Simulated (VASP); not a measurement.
Computed with PBE GGA, VASP's PBE PAW potentials (set 64) (plane waves; VASP 6.6.1).

The input files of a VASP run:

**POSCAR**
```
Li2S
1
    0.0000000000     2.9172000000     2.9172000000
    2.9172000000     0.0000000000     2.9172000000
    2.9172000000     2.9172000000     0.0000000000
Li S
2 1
Direct
  0.2500000000   0.2500000000   0.2500000000
  0.7500000000   0.7500000000   0.7500000000
  0.0000000000   0.0000000000   0.0000000000
```

**INCAR**
```
# general
SYSTEM = Li2S
PREC   = Accurate
ENCUT  = 520
LREAL  = .FALSE.
LASPH  = .TRUE.

# electronic loop
EDIFF  = 1E-6
NELM   = 100
ALGO   = Normal

# smearing
ISMEAR = 2
SIGMA  = 0.3

# functional
GGA    = PE

# ions
ISIF   = 2

# output
LWAVE  = .FALSE.
LCHARG = .FALSE.
```

**KPOINTS**
```
Automatic mesh
0
Gamma
6 6 6
0 0 0
```

POTCAR, in this order: Li_sv S (PBE.64 set). Program: vasp_std.

The resulting files:

File OUTCAR:
```
 ion  position               nearest neighbor table
   1  0.250  0.250  0.250-   3 2.53   3 2.53   3 2.53   3 2.53
   2  0.750  0.750  0.750-   3 2.53   3 2.53   3 2.53   3 2.53
   3  0.000  0.000  0.000-   1 2.53   2 2.53   2 2.53   2 2.53   2 2.53   1 2.53   1 2.53   1 2.53
  LATTYP: Found a face centered cubic cell.
 ALAT       =     5.8344000000
 Subroutine PRICEL returns:
 Original cell was already a primitive cell.
 Subroutine GETGRP returns: Found 48 space group operations
The static configuration has the point symmetry O_h .
The dynamic configuration has the point symmetry O_h .
 Subroutine INISYM returns: Found 48 space group operations
 Subroutine IBZKPT returns following result:
 Found     16 irreducible k-points:

 Following reciprocal coordinates:
            Coordinates               Weight
  0.000000  0.000000  0.000000      1.000000
  0.166667  0.000000  0.000000      8.000000
  0.333333  0.000000  0.000000      8.000000
  0.500000  0.000000  0.000000      4.000000
  0.166667  0.166667  0.000000      6.000000
  0.333333  0.166667  0.000000     24.000000
  0.500000  0.166667  0.000000     24.000000
 -0.333333  0.166667  0.000000     24.000000
 -0.166667  0.166667  0.000000     12.000000
  0.333333  0.333333  0.000000      6.000000
  0.500000  0.333333  0.000000     24.000000
 -0.333333  0.333333  0.000000     12.000000
  0.500000  0.500000  0.000000      3.000000
  0.500000  0.333333  0.166667     24.000000
 -0.333333  0.333333  0.166667     24.000000
 -0.333333  0.500000  0.166667     12.000000
   k-points           NKPTS =     16   k-points in BZ     NKDIM =     16   number of bands    NBANDS=     10
   number of dos      NEDOS =    301   number of ions     NIONS =      3
   total plane-waves  NPLWV =  32768
   dimension x,y,z NGX =    32 NGY =   32 NGZ =   32
   dimension x,y,z NGXF=    64 NGYF=   64 NGZF=   64
   ions per type =               2   1
   PREC   = accura    normal or accurate (medium, high low for compatibility)
   ISTART =      0    job   : 0-new  1-cont  2-samecut
   ICHARG =      2    charge: 1-file 2-atom 10-const
   ISPIN  =      1    spin polarized calculation?
   LNONCOLLINEAR =      F non collinear calculations
   LSORBIT =      F    spin-orbit coupling
   INIWAV =      1    electr: 0-lowe 1-rand  2-diag
   ENCUT  =  520.0 eV  38.22 Ry    6.18 a.u.   7.67  7.67  7.67*2*pi/ulx,y,z
   NELM   =    100;   NELMIN=  2; NELMDL= -5     # of ELM steps
   EDIFF  = 0.1E-05   stopping-criterion for ELM
   LREAL  =      F    real-space projection
   NLSPLINE    = F    spline interpolate recip. space projectors
   LMAXMIX     =    2 max onsite mixed and CHGCAR
   VOSKOWN=      0    Vosko Wilk Nusair interpolation
   EDIFFG = 0.1E-04   stopping-criterion for IOM
   NSW    =      0    number of steps for IOM
   NBLOCK =      1;   KBLOCK =      1    inner block; outer block
   IBRION =     -1    ionic relax: 0-MD 1-quasi-New 2-CG
   NFREE  =      0    steps in history (QN), initial steepest desc. (CG)
   ISIF   =      2    stress and relaxation
   ISYM   =      2    0-nonsym 1-usesym 2-fastsym
   TEIN   =    0.0    initial temperature
   TEBEG  =    0.0;   TEEND  =   0.0 temperature during run
   SMASS  =  -3.00    Nose mass-parameter (am)
   PSTRESS=    0.0 pullay stress
   NELECT =      12.0000    total number of electrons
   EFERMI =   0.00;   METHOD = LEGACY
   ISMEAR =     2;   SIGMA  =   0.30  broadening in eV -4-tet -1-fermi 0-gaus
   IALGO  =     38    algorithm
   LDIAG  =      T    sub-space diagonalisation (order eigenvalues)
   IMIX   =      4    mixing-type and parameters
     AMIX     =   0.40;   BMIX     =  1.00
     AMIX_MAG =   1.60;   BMIX_MAG =  1.00
     AMIN     =   0.10
   GGA     = PE    functional components
   VOSKOWN =     0    Vosko Wilk Nusair interpolation
...
```

OSZICAR:
```
       N       E                     dE             d eps       ncg     rms          rms(c)
DAV:   1     0.397967525752E+02    0.39797E+02   -0.56922E+03   320   0.118E+03
DAV:   2    -0.657737499803E+01   -0.46374E+02   -0.44019E+02   424   0.188E+02
DAV:   3    -0.119193011815E+02   -0.53419E+01   -0.53266E+01   536   0.555E+01
DAV:   4    -0.122790558888E+02   -0.35975E+00   -0.35928E+00   492   0.134E+01
DAV:   5    -0.122847137480E+02   -0.56579E-02   -0.56575E-02   504   0.171E+00    0.373E+00
DAV:   6    -0.119705663161E+02    0.31415E+00   -0.72653E-01   340   0.380E+00    0.282E+00
DAV:   7    -0.119576089838E+02    0.12957E-01   -0.18993E-01   444   0.217E+00    0.171E+00
DAV:   8    -0.119699073675E+02   -0.12298E-01   -0.36380E-02   418   0.132E+00    0.559E-01
DAV:   9    -0.119691774263E+02    0.72994E-03   -0.24651E-03   430   0.302E-01    0.248E-01
DAV:  10    -0.119699005361E+02   -0.72311E-03   -0.18558E-03   356   0.262E-01    0.139E-01
DAV:  11    -0.119698977465E+02    0.27896E-05   -0.88809E-05   458   0.759E-02    0.418E-02
DAV:  12    -0.119699065373E+02   -0.87907E-05   -0.11717E-05   354   0.255E-02    0.892E-03
DAV:  13    -0.119699060956E+02    0.44161E-06   -0.49446E-06   460   0.132E-02
   1 F= -.11969906E+02 E0= -.11970323E+02  d E =0.166710E-02
```

OUTCAR:
```
------------------------ aborting loop because EDIFF is reached ----------------------------------------
  FORCE on cell =-STRESS in cart. coord.  units (eV):
  Direction    XX          YY          ZZ          XY          YZ          ZX
  --------------------------------------------------------------------------------------
  Total       -0.7645302     -0.7645302     -0.7645302      0.0000000     -0.0000000      0.0000000
  in kB      -24.6704227    -24.6704227    -24.6704227      0.0000000     -0.0000000      0.0000000
  external PRESSURE =     -24.6704227 kB  Pullay stress =       0.0000000 kB
  volume of cell :       49.65
      direct lattice vectors                 reciprocal lattice vectors
     0.000000000  2.917200000  2.917200000    -0.171397230  0.171397230  0.171397230
     2.917200000  0.000000000  2.917200000     0.171397230 -0.171397230  0.171397230
     2.917200000  2.917200000  0.000000000     0.171397230  0.171397230 -0.171397230
 POSITION                                       TOTAL-FORCE (eV/Angst)
 -----------------------------------------------------------------------------------
      1.45860      1.45860      1.45860        -0.000000     -0.000000     -0.000000
      4.37580      4.37580      4.37580         0.000000      0.000000      0.000000
      0.00000      0.00000      0.00000        -0.000000     -0.000000      0.000000
 -----------------------------------------------------------------------------------
    total drift:                                0.000000     -0.000000      0.000000
  FREE ENERGIE OF THE ION-ELECTRON SYSTEM (eV)
  ---------------------------------------------------
  free  energy   TOTEN  =       -11.9699060956 eV

  energy  without entropy=      -11.9715731999  energy(sigma->0) =      -11.97032287
```
(Selected blocks of OUTCAR.)

The compound is Li2S in the antifluorite structure. The cell was not relaxed at this level. The run is one of a series of settings (ISMEAR = 2, SIGMA = 0.3 against the base run), some of them coarse on purpose.
